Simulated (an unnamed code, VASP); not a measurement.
# Cross-check of Zr2CO2 (twisted Zr2CO2 MXene alternating trilayer, 21.79 deg) between VASP and the unnamed code

Wanted: the spread between two codes on one cell, functional and k mesh. Of the first pair: The structure shown is the start of the unnamed-code relaxation below; VASP solves that cell, so the two are compared at the walk's first step.

Calculated with the unnamed code; plane waves, with VASP 6.6.1 beside it; PBE with D3(BJ).

## Step 1: Set-up

The cell holds 105 atoms: 21 C, 42 Zr and 42 O. Cell: a = 8.757 Å, b = 8.757 Å, c = 33.590 Å, α = 90.0°, β = 90.0°, γ = 120.0°. It derives from Zr2CO2 (Zr2CO2 MXene). As first built, before any earlier steps moved the atoms or strained the cell (in the runner's words): Zr2CO2 MXene (a = 3.31 A) under Zr2CO2 MXene (a = 3.31 A), alternating trilayer, commensurate cell of 7 unit cells a layer, twist 21.79 deg; facing atoms 2.9, 2.89 A apart;; flat layers, displaced by a Gaussian of 0.01 A. Vacuum lies along c.

## Step 2: unnamed code: relaxation, PBE with D3(BJ)

The unnamed code runs on its default PAW (the set named soft_2) files.

The two programs are compared at the cell with which this relaxation starts, whose forces are those of its first step.

The input, input.yaml:

```yaml
crystal:
  lattice:
    - [8.7574, 0.0, 0.0]
    - [-4.3787, 7.58413, 0.0]
    - [0.0, 0.0, 33.59]
  atoms:
    - { symbol: C, position: [0.00117, 0.99959, 0.27693] }
    - { symbol: Zr, position: [0.18931, 0.23495, 0.31742] }
    - { symbol: Zr, position: [0.23899, 0.04763, 0.23614] }
    - { symbol: O, position: [0.23534, 0.04626, 0.34512] }
    - { symbol: O, position: [0.19164, 0.23946, 0.20827] }
    - { symbol: C, position: [0.14191, 0.42865, 0.27656] }
    - { symbol: Zr, position: [0.33056, 0.66509, 0.31756] }
    - { symbol: Zr, position: [0.3848, 0.47831, 0.23641] }
    - { symbol: O, position: [0.38171, 0.47669, 0.34586] }
    - { symbol: O, position: [0.3351, 0.66748, 0.20853] }
    - { symbol: C, position: [0.28465, 0.85668, 0.2773] }
    - { symbol: Zr, position: [0.47713, 0.09535, 0.31756] }
    - { symbol: Zr, position: [0.52356, 0.90388, 0.23632] }
    - { symbol: O, position: [0.52396, 0.9049, 0.34558] }
    - { symbol: O, position: [0.47549, 0.09895, 0.20831] }
    - { symbol: C, position: [0.43046, 0.28536, 0.27719] }
    - { symbol: Zr, position: [0.61799, 0.52295, 0.31729] }
    - { symbol: Zr, position: [0.66688, 0.33201, 0.23612] }
    - { symbol: O, position: [0.66826, 0.33377, 0.34515] }
    - { symbol: O, position: [0.61877, 0.52471, 0.2087] }
    - { symbol: C, position: [0.57189, 0.71419, 0.27693] }
    - { symbol: Zr, position: [0.76505, 0.95335, 0.31778] }
    - { symbol: Zr, position: [0.81055, 0.76199, 0.23633] }
    - { symbol: O, position: [0.81293, 0.76325, 0.3447] }
    - { symbol: O, position: [0.7628, 0.95276, 0.20831] }
    - { symbol: C, position: [0.71567, 0.14308, 0.27696] }
    - { symbol: Zr, position: [0.90499, 0.37996, 0.31734] }
    - { symbol: Zr, position: [0.94948, 0.1904, 0.23582] }
    - { symbol: O, position: [0.95357, 0.19004, 0.34424] }
    - { symbol: O, position: [0.90351, 0.38189, 0.20833] }
[... 69 atom lines left out ...]
    - { symbol: O, position: [0.90634, 0.38054, 0.65502] }
    - { symbol: C, position: [0.85932, 0.57056, 0.72256] }
    - { symbol: Zr, position: [0.04897, 0.81131, 0.764] }
    - { symbol: Zr, position: [0.0964, 0.61956, 0.6821] }
    - { symbol: O, position: [0.09735, 0.62024, 0.79198] }
    - { symbol: O, position: [0.05034, 0.81223, 0.65459] }
kpoints:
  mp_grid: { grid: [1, 1, 1] }
hamiltonian:
  xc: pbe
  dispersion: d3bj
scf:
  occupations: { method: fixed }
output:
  forces: true
relax:
  f_tol: 0.05
  max_steps: 113
```

Command:

```bash
$ dft run input.yaml --threads 4 --pin off --max-ram 8192MiB --backend cpu --events-out ev --progress --plain --runs-dir out
```

Numbers of over 12 decimals in the logs are rounded to 6 here.

What it wrote:

```text
Engine: dft, aarch64-unknown-linux-gnu
Pseudopotentials: kind: paw
Pseudopotential: C, paw, valence charge 4, recommended cutoff 420 eV (normal), C.paw
Pseudopotential: Zr, paw, valence charge 12, recommended cutoff 420 eV (normal), Zr.paw
Pseudopotential: O, paw, valence charge 6, recommended cutoff 420 eV (normal), O.paw
Functional definition: PBE
  parameter kappa = 0.804
  parameter beta = 0.066725
  exchange = pbe_x(kappa = kappa, mu = beta*pi^2/3)
  correlation = pbe_c(beta = beta)
Crystal: 105 atoms, lattice volume = 2230.956 Å³
Basis set: ecut = 420 eV, 43643 PW (Γ), exchange–correlation on 120×120×450 points (8 copies of the dense FFT grid, shifted against one another)
Bands: 525, of which v1, the nominal top of the filled ones, is band 420 counted from 1 (419 counted from 0)
Symmetry: 1 space group operations
Space group: P1 (ITA 1), of the structure as read, at distance tolerance 1.3e-4 Å
k-points: 1
Non-local potential: C, projectors of the file, l = 0: 2, l = 1: 2, l = 2: 1
Non-local potential: Zr, projectors of the file, l = 0: 3, l = 1: 2, l = 2: 2, l = 3: 2
Non-local potential: O, projectors of the file, l = 0: 2, l = 1: 2, l = 2: 1
PAW form: soft (Blöchl's): semilocal exchange-correlation on the pseudo side does not see the compensation charge
PAW one-centre angular grid: C, 110 points (default); XC on 64 Gauss nodes
PAW one-centre angular grid: Zr, 590 points (default); XC on 64 Gauss nodes
PAW one-centre angular grid: O, 110 points (default); XC on 64 Gauss nodes
Initial density: superposition of atomic densities (neutral atoms: chi_scale 0, normalization atom), corrected by the library's trained network
Initial wavefunctions: pseudopotential atomic-orbital guess
Functional: x = pbe(κ = 0.804, μ = 0.219515), c = pbe(β = 0.066725)
SCF iter   1: F=—  HF=-204977.562686 eV  |F-HF|=—  |Δ(HF+E_count)|=         —  Δρ=5.17e-3  dr2=8.27e-1  ethr=1.77e-3  ⟨swp⟩=6.0  Hψ=2136  notcnv=0  defer=81
preconditioner: auto → Resta (q_TF=auto, 2.318 Å⁻¹)  ε∞=2.7  [insulator: Δε(μ)=1.661 eV  Ē_g=16.347 eV  n_scr=486 (ndim 8)  ℏωp=21.6 eV  f_vac=0.375  ε∞_Penn≈2.7  vacuum switching on, ρ_ref=1.9e-2 e/Å³]
SCF iter   2: F=—  HF=-204977.433311 eV  |F-HF|=—  |Δ(HF+E_count)|=   1.29e-1  Δρ=2.27e-3  dr2=1.60e-1  ethr=9.84e-5  ⟨swp⟩=3.0  Hψ=774  notcnv=0  defer=103
SCF iter   3: F=—  HF=-204977.418412 eV  |F-HF|=—  |Δ(HF+E_count)|=   1.49e-2  Δρ=1.26e-3  dr2=4.05e-2  ethr=1.91e-5  ⟨swp⟩=3.0  Hψ=667  notcnv=0  defer=103
SCF iter   4: F=—  HF=-204977.426456 eV  |F-HF|=—  |Δ(HF+E_count)|=   8.04e-3  Δρ=9.65e-4  dr2=5.26e-2  ethr=4.82e-6  ⟨swp⟩=3.0  Hψ=774  notcnv=0  defer=103
SCF iter   5: F=—  HF=-204977.423130 eV  |F-HF|=—  |Δ(HF+E_count)|=   3.33e-3  Δρ=3.43e-4  dr2=2.98e-3  ethr=4.82e-6  ⟨swp⟩=2.0  Hψ=606  notcnv=0  defer=103
SCF iter   6: F=—  HF=-204977.422763 eV  |F-HF|=—  |Δ(HF+E_count)|=   3.68e-4  Δρ=8.27e-5  dr2=1.69e-4  ethr=3.55e-7  ⟨swp⟩=2.0  Hψ=698  notcnv=0  defer=103
SCF iter   7: F=-204977.422791 eV  HF=-204977.422795 eV  |F-HF|=3.68e-6  |Δ(HF+E_count)|=   3.23e-5  Δρ=2.36e-5  dr2=1.12e-5  ethr=7.44e-9  ⟨swp⟩=3.0  Hψ=1653  notcnv=0
SCF 1 converged in 7 iterations: F = -204977.422791 eV  dr2 = 1.12e-5
  greatest PAW one-centre occupation: 0.995 electrons in one spin orbital (limit 2), on the Zr atom at site 31 (counted from 0), in its partial waves of l = 0
relax step   1: F+E_penalty+E_count = -204977.42279120 eV  Δ(F+E_penalty+E_count) = +0.000e0 eV  max|allowed force component| = 7.968e-1 eV/Å  Δτ_max = 0.0000 Å  (7 SCF iters, dr2 threshold 6.25e-5 eV, accepted)
Initial density: handed on by an earlier stage of this run
Initial wavefunctions: those handed on with the density
iter 1 solved again at ethr=4.98e-4 eV; its pass at ethr=3.10e-3 eV (dr2=4.19e0 eV) is discarded
SCF iter   1: F=—  HF=-204976.906084 eV  |F-HF|=—  |Δ(HF+E_count)|=         —  Δρ=1.25e-2  dr2=4.22e0  ethr=4.98e-4  ⟨swp⟩=1.0  Hψ=1746  notcnv=0  defer=87
preconditioner: auto → Resta (q_TF=auto, 2.318 Å⁻¹)  ε∞=4.5  [insulator: Δε(μ)=1.196 eV  Ē_g=9.393 eV  n_scr=486 (ndim 8)  ℏωp=17.6 eV  f_vac=0.354  ε∞_Penn≈4.5  vacuum switching on, ρ_ref=6.4e-3 e/Å³]
SCF iter   2: F=—  HF=-204976.192298 eV  |F-HF|=—  |Δ(HF+E_count)|=   7.14e-1  Δρ=6.17e-3  dr2=8.53e-1  ethr=4.98e-4  ⟨swp⟩=2.0  Hψ=699  notcnv=0  defer=93
SCF iter   3: F=—  HF=-204976.070831 eV  |F-HF|=—  |Δ(HF+E_count)|=   1.21e-1  Δρ=3.55e-3  dr2=2.92e-1  ethr=1.02e-4  ⟨swp⟩=2.0  Hψ=814  notcnv=0  defer=103
SCF iter   4: F=—  HF=-204976.045510 eV  |F-HF|=—  |Δ(HF+E_count)|=   2.53e-2  Δρ=1.05e-3  dr2=3.42e-2  ethr=3.47e-5  ⟨swp⟩=2.0  Hψ=692  notcnv=0  defer=103
SCF iter   5: F=—  HF=-204976.046691 eV  |F-HF|=—  |Δ(HF+E_count)|=   1.18e-3  Δρ=4.76e-4  dr2=6.14e-3  ethr=4.07e-6  ⟨swp⟩=3.0  Hψ=741  notcnv=0  defer=103
[...]
max |Σ_I F_I| component: 1.39e-4 eV/Å
--- Relaxed structure (4 steps of the walk, 3 accepted, 0 SCFs on fresh bases) ---
  F+E_penalty+E_count = -204977.95771448 eV   max|allowed force component| = 2.090e-2 eV/Å
  atoms:
    - { symbol: C, position: [0.00111113, 1.000880, 0.279966] }
    - { symbol: Zr, position: [0.191714, 0.238502, 0.321520] }
    - { symbol: Zr, position: [0.239025, 0.048222, 0.238468] }
    - { symbol: O, position: [0.239220, 0.047076, 0.348933] }
    - { symbol: O, position: [0.191540, 0.238830, 0.210813] }
    - { symbol: C, position: [0.144093, 0.429624, 0.279849] }
    - { symbol: Zr, position: [0.334311, 0.667269, 0.321200] }
    - { symbol: Zr, position: [0.381920, 0.476739, 0.238376] }
    - { symbol: O, position: [0.381445, 0.476358, 0.348800] }
    - { symbol: O, position: [0.334403, 0.667436, 0.210763] }
    - { symbol: C, position: [0.286858, 0.857911, 0.279857] }
    - { symbol: Zr, position: [0.477158, 0.095506, 0.321110] }
    - { symbol: Zr, position: [0.524856, 0.905316, 0.238394] }
    - { symbol: O, position: [0.525427, 0.905617, 0.348815] }
    - { symbol: O, position: [0.477239, 0.096008, 0.210784] }
    - { symbol: C, position: [0.429488, 0.286372, 0.279802] }
    - { symbol: Zr, position: [0.619733, 0.524476, 0.321100] }
    - { symbol: Zr, position: [0.667678, 0.333936, 0.238265] }
    - { symbol: O, position: [0.667780, 0.334166, 0.348195] }
    - { symbol: O, position: [0.620162, 0.524621, 0.210767] }
    - { symbol: C, position: [0.572396, 0.715161, 0.279856] }
    - { symbol: Zr, position: [0.763040, 0.953391, 0.321529] }
    - { symbol: Zr, position: [0.810688, 0.762624, 0.238466] }
    - { symbol: O, position: [0.809168, 0.762632, 0.348936] }
    - { symbol: O, position: [0.763015, 0.953194, 0.210818] }
    - { symbol: C, position: [0.715676, 0.143772, 0.279819] }
    - { symbol: Zr, position: [0.906117, 0.381846, 0.321113] }
    - { symbol: Zr, position: [0.953375, 0.190963, 0.238467] }
    - { symbol: O, position: [0.954776, 0.192640, 0.348944] }
    - { symbol: O, position: [0.905826, 0.381731, 0.210774] }
    - { symbol: C, position: [0.858248, 0.572581, 0.279812] }
    - { symbol: Zr, position: [0.048185, 0.809866, 0.321519] }
    - { symbol: Zr, position: [0.096281, 0.619685, 0.238397] }
    - { symbol: O, position: [0.096279, 0.620342, 0.348808] }
    - { symbol: O, position: [0.048707, 0.810310, 0.210820] }
    - { symbol: C, position: [0.142150, 0.713679, 0.500097] }
    - { symbol: Zr, position: [0.380404, 0.904274, 0.541394] }
    - { symbol: Zr, position: [0.332511, 0.665831, 0.458683] }
    - { symbol: O, position: [0.332445, 0.665776, 0.568488] }
    - { symbol: O, position: [0.379625, 0.903934, 0.431200] }
    - { symbol: C, position: [0.999176, -0.000837638, 0.500131] }
    - { symbol: Zr, position: [0.237091, 0.189876, 0.541715] }
    - { symbol: Zr, position: [0.189878, 0.952039, 0.458542] }
    - { symbol: O, position: [0.191086, 0.952919, 0.569155] }
    - { symbol: O, position: [0.237310, 0.191021, 0.431108] }
    - { symbol: C, position: [0.284606, 0.427565, 0.500097] }
    - { symbol: Zr, position: [0.523168, 0.618046, 0.541406] }
    - { symbol: Zr, position: [0.475291, 0.380381, 0.458862] }
    - { symbol: O, position: [0.474855, 0.379622, 0.569067] }
    - { symbol: O, position: [0.523544, 0.618785, 0.431214] }
    - { symbol: C, position: [0.570731, 0.856149, 0.500104] }
    - { symbol: Zr, position: [0.808585, 0.046393, 0.541723] }
    - { symbol: Zr, position: [0.761390, 0.808525, 0.458556] }
    - { symbol: O, position: [0.761099, 0.807301, 0.569162] }
    - { symbol: O, position: [0.807347, 0.045423, 0.431106] }
    - { symbol: C, position: [0.427611, 0.142148, 0.500172] }
    - { symbol: Zr, position: [0.665874, 0.332507, 0.541588] }
    - { symbol: Zr, position: [0.618035, 0.094093, 0.458850] }
    - { symbol: O, position: [0.618770, 0.094353, 0.569062] }
    - { symbol: O, position: [0.665778, 0.332443, 0.431769] }
    - { symbol: C, position: [0.713732, 0.570695, 0.500172] }
[...]
- { symbol: C, position: [0.856165, 0.284578, 0.500170] }
[...]
- { symbol: C, position: [1.000494, 1.000212, 0.720112] }
[...]
- { symbol: C, position: [0.143393, 0.428502, 0.720254] }
[...]
- { symbol: C, position: [0.285998, 0.857362, 0.720266] }
[...]
- { symbol: C, position: [0.429238, 0.285956, 0.720221] }
    - { symbol: Zr, position: [0.619510, 0.524049, 0.761684] }
    - { symbol: Zr, position: [0.667047, 0.333556, 0.678876] }
    - { symbol: O, position: [0.667144, 0.333521, 0.789324] }
    - { symbol: O, position: [0.620062, 0.524600, 0.651268] }
    - { symbol: C, position: [0.572210, 0.714765, 0.720263] }
    - { symbol: Zr, position: [0.762435, 0.952587, 0.761610] }
    - { symbol: Zr, position: [0.809638, 0.762317, 0.678551] }
    - { symbol: O, position: [0.810038, 0.762150, 0.789263] }
    - { symbol: O, position: [0.762304, 0.953927, 0.651130] }
    - { symbol: C, position: [0.714801, 0.143218, 0.720223] }
    - { symbol: Zr, position: [0.905084, 0.381067, 0.761680] }
    - { symbol: Zr, position: [0.953230, 0.190987, 0.678542] }
    - { symbol: O, position: [0.952877, 0.190663, 0.789261] }
    - { symbol: O, position: [0.905304, 0.380683, 0.651263] }
    - { symbol: C, position: [0.857542, 0.571445, 0.720223] }
    - { symbol: Zr, position: [0.048039, 0.809833, 0.761613] }
    - { symbol: Zr, position: [0.095262, 0.618968, 0.678971] }
    - { symbol: O, position: [0.095726, 0.619277, 0.789299] }
    - { symbol: O, position: [0.046702, 0.808316, 0.651148] }
```

Elapsed: 1.8 min, on 4 threads of Arm Neoverse V2, shared host.

## Step 3: VASP: single point, PBE with D3(BJ), start cell, pair 1

The same cell, functional and mesh now go to VASP, with its own data sets.

Lines of VASP's logs that name or quote its potential files are left out.

The input, INCAR:

```
SYSTEM = Zr2CO2
PREC = Accurate
ENCUT = 520
EDIFF = 1E-06
NELM = 120
ISMEAR = 0
SIGMA = 0.01
LREAL = Auto
ALGO = Normal
GGA = PE
IVDW = 12
NBANDS = 496
LASPH = .TRUE.
LORBIT = 11
LWAVE = .FALSE.
LCHARG = .FALSE.
ISIF = 2
GGA_COMPAT = .FALSE.
EFERMI = MIDGAP
NCORE = 2
```

The input, POSCAR:

```
Zr2CO2
1.0
    8.7574000000      0.0000000000      0.0000000000
   -4.3787000000      7.5841300000      0.0000000000
    0.0000000000      0.0000000000     33.5900000000
C Zr O
21 42 42
Direct
    0.0011639178      0.9995872961      0.2769306341
    0.1419037849      0.4286450786      0.2765584996
    0.2846461963      0.8566836275      0.2772997916
    0.4304589942      0.2853590326      0.2771896398
    0.5718841314      0.7141887072      0.2769306341
    0.7156670757      0.1430750791      0.2769604049
    0.8588103496      0.5719838663      0.2766507889
    0.1432728168      0.7137272172      0.5004703781
    0.9993593745      0.0004087483      0.5008901459
    0.2867912882      0.4272606087      0.4998005359
    0.5687567966      0.8569737069      0.4997796963
    0.4293779223      0.1423103243      0.5009586186
    0.7148947718      0.5698082707      0.5003393867
    0.8579247234      0.2841459732      0.4998690086
    0.9982691596      0.9994158855      0.7227686812
    0.1437453238      0.4298845088      0.7229502828
    0.2873378148      0.8585955146      0.7231497469
    0.4282401331      0.2875214428      0.7237392081
    0.5704783118      0.7142546343      0.7231914260
    0.7146102307      0.1450265225      0.7233789818
    0.8593201603      0.5705598401      0.7225602858
    0.1893119605      0.2349511414      0.3174188747
    0.2389909038      0.0476257659      0.2361387318
    0.3305561956      0.6650861734      0.3175587973
    0.3848055447      0.4783145859      0.2364096457
    0.4771258624      0.0953438298      0.3175587973
    0.5235565676      0.9038742743      0.2363203334
    0.6179835528      0.5229472596      0.3172908604
    0.6668837948      0.3320090768      0.2361208693
    0.7650462615      0.9533460001      0.3177791009
[... 69 atom lines left out ...]
    0.8097070607      0.7637263602      0.7915510569
    0.7623832197      0.9503265371      0.6547514141
    0.9509646491      0.1878132363      0.7916195296
    0.9063410148      0.3805446373      0.6550193510
    0.0973526364      0.6202425328      0.7919797559
    0.0503386624      0.8122355498      0.6545906520
```

The input, KPOINTS:

```
Automatic mesh
0
Gamma
1 1 1
0 0 0
```

PAW data sets: C, Zr_sv and O (PBE family, release 64).

Command:

```bash
$ mpirun -np 8 vasp_gam
```

What it wrote:

```text
[banner, memory and clock lines left out]
running    8 mpi-ranks, on    1 nodes
[...]
LDA part: xc-table for (Slater+PW92), standard interpolation
 POSCAR, INCAR and KPOINTS ok, starting setup
[...]
entering main loop
       N       E                     dE             d eps       ncg     rms          rms(c)
DAV:   1     0.132409597289E+05    0.13241E+05   -0.48926E+05  1040   0.171E+03
DAV:   2     0.560679944931E+03   -0.12680E+05   -0.12309E+05  1448   0.512E+02
DAV:   3    -0.105802546159E+04   -0.16187E+04   -0.15961E+04  1280   0.178E+02
DAV:   4    -0.118494450951E+04   -0.12692E+03   -0.12673E+03  1520   0.449E+01
[...]
DAV:  26    -0.993563477432E+03   -0.41039E-05   -0.25090E-07   616   0.514E-04    0.211E-04
DAV:  27    -0.993563478714E+03   -0.12825E-05   -0.96606E-08   608   0.354E-04    0.159E-04
DAV:  28    -0.993563479050E+03   -0.33528E-06   -0.34263E-08   592   0.229E-04
   1 F= -.10192811E+04 E0= -.10192811E+04  d E =0.000000E+00
```

OUTCAR, selected parts (step 3):

```text
  FREE ENERGIE OF THE ION-ELECTRON SYSTEM (eV)
  ---------------------------------------------------
  free  energy   TOTEN  =     -1019.2810572335 eV

  energy  without entropy=    -1019.2810572335  energy(sigma->0) =    -1019.28105723
```

## Step 4: Comparison

Known differences besides the potentials themselves: fixed occupations in the unnamed code, narrow Gaussian smearing in VASP; the cutoff is 420 eV in the unnamed code and 520 eV in VASP (PREC = Accurate, projectors in real space). Total energies have different zeros and are not compared.

Forces on 10 of the 105 atoms, those with the largest forces and the largest differences (eV/Å; atoms numbered as in POSCAR):

| atom | unnamed code x, y, z | VASP x, y, z |
| --- | --- | --- |
| Zr22 | 0.226, 0.399, 0.592 | 0.228, 0.404, 0.587 |
| Zr24 | 0.227, 0.123, 0.797 | 0.231, 0.124, 0.793 |
| Zr25 | -0.271, -0.388, -0.622 | -0.275, -0.392, -0.617 |
| Zr26 | -0.036, -0.196, 0.755 | -0.037, -0.196, 0.754 |
| Zr28 | 0.091, -0.017, 0.767 | 0.093, -0.016, 0.765 |
| Zr30 | -0.411, -0.360, 0.551 | -0.415, -0.363, 0.547 |
| Zr33 | 0.605, -0.023, -0.543 | 0.608, -0.021, -0.540 |
| O88 | 0.195, 0.213, 0.184 | 0.197, 0.216, 0.211 |
| O96 | 0.002, 0.041, 0.066 | 0.001, 0.041, 0.092 |
| O101 | -0.190, 0.279, -0.108 | -0.194, 0.282, -0.135 |

The forces differ by 9.2 meV/Å r.m.s., which is 3.7 % of the r.m.s. force of 0.250 eV/Å (both taken over all components). Where the cell holds vacuum, a pressure given here is an average over it and none of the material.

## Step 5: unnamed code: relaxation, PBE with D3(BJ)

This run makes the geometry at which the two programs are then compared.

The structure compared here is the end of the unnamed-code relaxation.

This is the run of step 2 again, met here at its other cell.

(Continued in part 2 of 2.)

[Lines on the potential files, build, host, timing and source positions are cut from VASP's logs without a mark.]

[Logs are printed without paths, hosts, clocks, repeated set-up lines and the standing remarks that a program may print on its own settings, such as how far it seeks lower states.]

[Hosts, paths, dates, database ids (printed as entryN), source tags and the programs' standing remarks are cut or masked in the printed files.]

[VASP runs that did not converge can be left out without a line of their own.]
